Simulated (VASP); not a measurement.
All values below come from PBE GGA, VASP's PBE PAW potentials (set 64) (plane waves; VASP).

VASP input:

**KPOINTS**
```
Automatic
0
G
6 6 6
0 0 0
```

### POSCAR
```
PbTe
1
    0.0000000000     3.2818670605     3.2818670605
    3.2818670605     0.0000000000     3.2818670605
    3.2818670605     3.2818670605     0.0000000000
Te Pb
1 1
Direct
  0.5000000000   0.5000000000   0.5000000000
  0.0000000000   0.0000000000   0.0000000000
```

### INCAR
```
SYSTEM = PbTe
PREC = Accurate
ENCUT = 480
EDIFF = 1E-7
NELM = 100
ALGO = Normal
LREAL = .FALSE.
LASPH = .TRUE.
ISMEAR = 0
SIGMA = 0.05
GGA = PE
LMAXMIX = 4
LWAVE = .FALSE.
LCHARG = .FALSE.
ISIF = 3
IBRION = 2
NSW = 40
EDIFFG = -0.01
PSTRESS = 300
```

POTCAR, in this order: Te Pb_d (PBE.64 set). Program: vasp_std.

Energy and stress use the plane-wave basis of the starting cell. Unless said otherwise, spin-orbit coupling is left out, though it shifts the bands of the heavy elements here.

Problem. Estimate the energy per atom (σ→0), volume per atom, band gap (on the k-mesh).

Solution. 
The energy per atom (σ→0) comes out as -3.046 eV/atom, the band gap (on the k-mesh) comes out as 0.21 eV and the volume per atom is 24.92 Å^3/atom.

File OSZICAR:
```
...
DAV:   1    -0.609269248139E+01    0.13663E-01   -0.12744E-02   562   0.230E+00    0.123E-01
DAV:   2    -0.609234847372E+01    0.34401E-03   -0.70925E-04   544   0.589E-01    0.404E-02
DAV:   3    -0.609228908193E+01    0.59392E-04   -0.22784E-04   562   0.300E-01    0.658E-03
DAV:   4    -0.609229019002E+01   -0.11081E-05   -0.55342E-06   448   0.222E-02    0.770E-03
DAV:   5    -0.609229156279E+01   -0.13728E-05   -0.93982E-07   548   0.118E-02    0.363E-03
DAV:   6    -0.609229199529E+01   -0.43249E-06   -0.11523E-07   326   0.490E-03    0.826E-04
DAV:   7    -0.609229191219E+01    0.83098E-07   -0.11755E-08   224   0.125E-03
  17 F= 0.32386109E+01 E0= 0.32386164E+01  d E =-.239021E-03
```

The compound is PbTe in the rock salt structure. This run relaxes it under an external pressure of 30 GPa, where real PbTe has already left this structure, so the cell is hypothetical. The gap is only the one on the 6×6×6 mesh: bands may come closer or cross between its points. In the log's last line, F and E0 include the pressure-volume term, which the energy per atom leaves out. Symmetry was kept, so distortions that lower it aren't found.
